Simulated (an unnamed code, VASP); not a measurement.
# SnO in two plane-wave programs, part 2 of 2

Wanted: the spread between two codes on one cell, functional and k mesh. The cell is generated by rule, not measured, and may not be a known phase. The cell is taken from a series of runs on this material, whose earlier steps may have relaxed or scaled it; both programs get it as it stands.

VASP 6.6.1 and the unnamed code.

So far. Step 5 (VASP: single point, PBE): The run ends at a pressure of -0.04 GPa, with forces up to 0.17 eV/Å. Step 6 (unnamed code: single point, PBE): The run ends at a pressure of 0.00 GPa, with forces up to 0.18 eV/Å.

The structure was built from a prototype and need not be the compound's stable phase.

## (7) Differences

Both answers:

| quantity | unnamed code | VASP | difference |
| --- | --- | --- | --- |
| pressure (GPa) | 0.00 | -0.04 | +0.04 |
| gap on the k mesh (eV) | 0.502 | 0.499 | +0.003 |

Forces (eV/Å; atoms numbered as in POSCAR):

| atom | unnamed code x, y, z | VASP x, y, z |
| --- | --- | --- |
| Sn1 | 0.000, -0.005, -0.092 | 0.000, -0.005, -0.088 |
| Sn2 | 0.000, -0.005, 0.092 | 0.000, -0.005, 0.088 |
| Sn3 | 0.000, 0.005, 0.092 | 0.000, 0.005, 0.088 |
| Sn4 | 0.000, 0.005, -0.092 | 0.000, 0.005, -0.088 |
| O5 | 0.000, -0.002, -0.180 | 0.000, -0.001, -0.175 |
| O6 | 0.000, -0.002, 0.180 | 0.000, -0.001, 0.175 |
| O7 | 0.000, 0.002, 0.180 | 0.000, 0.001, 0.175 |
| O8 | 0.000, 0.002, -0.180 | 0.000, 0.001, -0.175 |

The forces differ by 2.6 meV/Å r.m.s., which is 3.2 % of the r.m.s. force of 0.08 eV/Å (both taken over all components).

## (8) VASP: single point, PBE

A single point gives forces, pressure and levels at one fixed geometry, so differences don't come from the geometry; what else differs is listed under the comparison.

INCAR

```
SYSTEM = SnO
PREC = Accurate
ENCUT = 600
EDIFF = 1E-06
NELM = 120
ISMEAR = 0
SIGMA = 0.02
LREAL = .FALSE.
ALGO = Normal
GGA = PE
NBANDS = 49
LORBIT = 11
LWAVE = .FALSE.
LCHARG = .FALSE.
ISIF = 2
LASPH = .TRUE.
GGA_COMPAT = .FALSE.
EFERMI = MIDGAP
KPAR = 2
```

POSCAR

```
SnO
1.0
   -4.1730563351      0.0000000000      0.0000000000
    0.0000000000      0.0000000000     -5.2350607344
    0.0000000000     -7.2279455952      0.0000000000
Sn O
4 4
Direct
    0.5000000000      0.7510612133      0.1666666667
    0.0000000000      0.7489387867      0.6666666667
    0.0000000000      0.2489387867      0.3333333333
    0.5000000000      0.2510612133      0.8333333333
    0.0000000000      0.7652815801      0.3333333333
    0.5000000000      0.7347184199      0.8333333333
    0.5000000000      0.2347184199      0.1666666667
    0.0000000000      0.2652815801      0.6666666667
```

KPOINTS

```
Automatic mesh
0
Gamma
6 6 4
0 0 0
```

The projector-augmented-wave data sets are Sn_d and O (PBE family, release 64).

The run is started by

```bash
$ mpirun -np 2 vasp_std
```

Numbers of over 12 decimals in the logs are rounded to 6 here.

What it wrote:

```text
[... set-up lines as in an earlier step ...]
 entering main loop
       N       E                     dE             d eps       ncg     rms          rms(c)
DAV:   1     0.109769636161E+04    0.10977E+04   -0.41352E+04  5112   0.262E+03
DAV:   2     0.183715787295E+03   -0.91398E+03   -0.87881E+03  4728   0.744E+02
DAV:   3    -0.293550558468E+02   -0.21307E+03   -0.20029E+03  5479   0.258E+02
DAV:   4    -0.495563480479E+02   -0.20201E+02   -0.19689E+02  5595   0.805E+01
[...]
DAV:  14    -0.419362499215E+02    0.63441E-06   -0.54573E-05  6157   0.457E-02    0.174E-02
DAV:  15    -0.419362456167E+02    0.43048E-05   -0.14809E-05  5624   0.203E-02    0.360E-03
DAV:  16    -0.419362454780E+02    0.13869E-06   -0.82796E-07  3300   0.676E-03
   1 F= -.41936245E+02 E0= -.41936245E+02  d E =-.310794E-86
```

From OUTCAR (step 8):

```text
  Total       -0.0893869     -0.1073950     -0.0383145      0.0000000     -0.0000000      0.0000000
  in kB       -0.9069715     -1.0896922     -0.3887613      0.0000000     -0.0000000      0.0000000
  external PRESSURE =      -0.7951417 kB  Pullay stress =       0.0000000 kB

 POSITION                                       TOTAL-FORCE (eV/Angst)
 -----------------------------------------------------------------------------------
     -2.08653     -1.20466     -3.93185         0.000000     -0.018312     -0.172375
      0.00000     -4.81863     -3.92074        -0.000000     -0.018312      0.172375
      0.00000     -2.40932     -1.30321        -0.000000      0.018312      0.172375
     -2.08653     -6.02329     -1.31432        -0.000000      0.018312     -0.172375
      0.00000     -2.40932     -4.00630         0.000000     -0.007837     -0.341210
     -2.08653     -6.02329     -3.84630        -0.000000     -0.007837      0.341210
     -2.08653     -1.20466     -1.22877         0.000000      0.007837      0.341210
      0.00000     -4.81863     -1.38877        -0.000000      0.007837     -0.341210
 -----------------------------------------------------------------------------------
    total drift:                               -0.000000     -0.000000     -0.000000

  FREE ENERGIE OF THE ION-ELECTRON SYSTEM (eV)
  ---------------------------------------------------
  free  energy   TOTEN  =       -41.9362454780 eV

  energy  without entropy=      -41.9362454780  energy(sigma->0) =      -41.93624548

[... 2 parts as in an earlier step ...]

[... 1 further part left out ...]
[key lines of the parts left out:]
E-fermi :   6.4437
```

The run ends at a pressure of -0.08 GPa, with forces up to 0.34 eV/Å.

## (9) the unnamed code: single point, PBE

The same cell, functional, mesh and smearing now go to the unnamed code, which takes its cutoff from its data sets.

The cell is taken from a series of runs on this material, whose earlier steps may have relaxed or scaled it; both programs get it as it stands.

input.yaml

```yaml
crystal:
  lattice:
    - [-4.1730563351, 0.0, 0.0]
    - [0.0, 0.0, -5.2350607344]
    - [0.0, -7.2279455952, 0.0]
  atoms:
    - { symbol: Sn, position: [0.5, 0.7510612133, 0.1666666667] }
    - { symbol: Sn, position: [0.0, 0.7489387867, 0.6666666667] }
    - { symbol: Sn, position: [0.0, 0.2489387867, 0.3333333333] }
    - { symbol: Sn, position: [0.5, 0.2510612133, 0.8333333333] }
    - { symbol: O, position: [0.0, 0.7652815801, 0.3333333333] }
    - { symbol: O, position: [0.5, 0.7347184199, 0.8333333333] }
    - { symbol: O, position: [0.5, 0.2347184199, 0.1666666667] }
    - { symbol: O, position: [0.0, 0.2652815801, 0.6666666667] }
kpoints:
  mp_grid: { grid: [6, 6, 4] }
hamiltonian:
  xc: pbe
scf:
  occupations: { method: gaussian, width: 0.02 }
output:
  forces: true
  stress: true
  eigenvalues: true
```

The run is started by

```bash
$ dft run input.yaml --threads 4 --pin off --max-ram 7168MiB --backend cpu --events-out ev --progress --plain --runs-dir out
```

What it wrote:

```text
[...]
Crystal: 8 atoms, lattice volume = 157.903 Å³
Basis set: ecut = 420 eV, 3077 PW (Γ), exchange–correlation on 60×72×100 points (8 copies of the dense FFT grid, shifted against one another)
Bands: 48, of which v1, the nominal top of the filled ones, is band 40 counted from 1 (39 counted from 0)
Symmetry: 8 space group operations
[...]
k-points: 48 of 144
[...]
k-point 0: bands = [... 36 lower, 5.1181, 5.3159, 6.9565, 7.0158, 9.7929, 11.8110, 11.9103, 11.9199, ... 3 higher]
  k-point 1: bands = [... 36 lower, 5.3538, 5.5610, 6.6684, 6.9299, 9.9450, 11.2614, 11.8157, 11.8750, ... 3 higher]
  k-point 2: bands = [... 36 lower, 6.0386, 6.0386, 6.4439, 6.4439, 10.4127, 10.4127, 11.8418, 11.8418, ... 3 higher]
  k-point 47: bands = [... 36 lower, 7.6904, 7.6904, 7.6904, 7.6904, 9.5562, 9.5562, 9.5562, 9.5562, ... 3 higher]
[key lines of the parts left out:]
SCF converged after 8 iterations
Free energy (F): -26363.227184 eV
Fermi energy:    8.956691 eV
P = ⅓ Tr σ = -0.0408 GPa (-0.408 kbar)
```

Run time: 5.8 s. Hardware: 4 threads of Arm Neoverse V2, shared host.

The run ends at a pressure of -0.04 GPa, with forces up to 0.35 eV/Å.

## (10) Side by side

Both answers:

| quantity | unnamed code | VASP | difference |
| --- | --- | --- | --- |
| pressure (GPa) | -0.04 | -0.08 | +0.04 |
| gap on the k mesh (eV) | 0.558 | 0.554 | +0.004 |

Forces (eV/Å; atoms numbered as in POSCAR):

| atom | unnamed code x, y, z | VASP x, y, z |
| --- | --- | --- |
| Sn1 | 0.000, -0.018, -0.180 | 0.000, -0.018, -0.172 |
| Sn2 | 0.000, -0.018, 0.180 | 0.000, -0.018, 0.172 |
| Sn3 | 0.000, 0.018, 0.180 | 0.000, 0.018, 0.172 |
| Sn4 | 0.000, 0.018, -0.180 | 0.000, 0.018, -0.172 |
| O5 | 0.000, -0.008, -0.350 | 0.000, -0.008, -0.341 |
| O6 | 0.000, -0.008, 0.350 | 0.000, -0.008, 0.341 |
| O7 | 0.000, 0.008, 0.350 | 0.000, 0.008, 0.341 |
| O8 | 0.000, 0.008, -0.350 | 0.000, 0.008, -0.341 |

The forces differ by 4.8 meV/Å r.m.s., which is 3.1 % of the r.m.s. force of 0.16 eV/Å (both taken over all components).

## (11) Results

| Item | Value |
| --- | --- |
| r.m.s. force difference (single point, PBE) | 4.4 % of the r.m.s. force |
| r.m.s. force difference (single point, PBE) | 2.6 meV/Å |
| r.m.s. force difference (single point, PBE) | 4.8 meV/Å |

What this shows: The r.m.s. force difference is 4.4 % of the r.m.s. force (single point, PBE), beyond the 3 % picked in this series as the mark of a large difference. No further run was made for the single point, PBE pair, so its cause stays open. 5 further runs on this material are not shown. How closely two codes agree says nothing of how well the functional describes the real material.

[Lines on the potential files, build, host, timing and source positions are cut from VASP's logs without a mark.]

[Logs are printed without paths, hosts, clocks, repeated set-up lines and the standing remarks that a program may print on its own settings, such as how far it seeks lower states.]

[Hosts, paths, dates, database ids (printed as entryN), source tags and the programs' standing remarks are cut or masked in the printed files.]
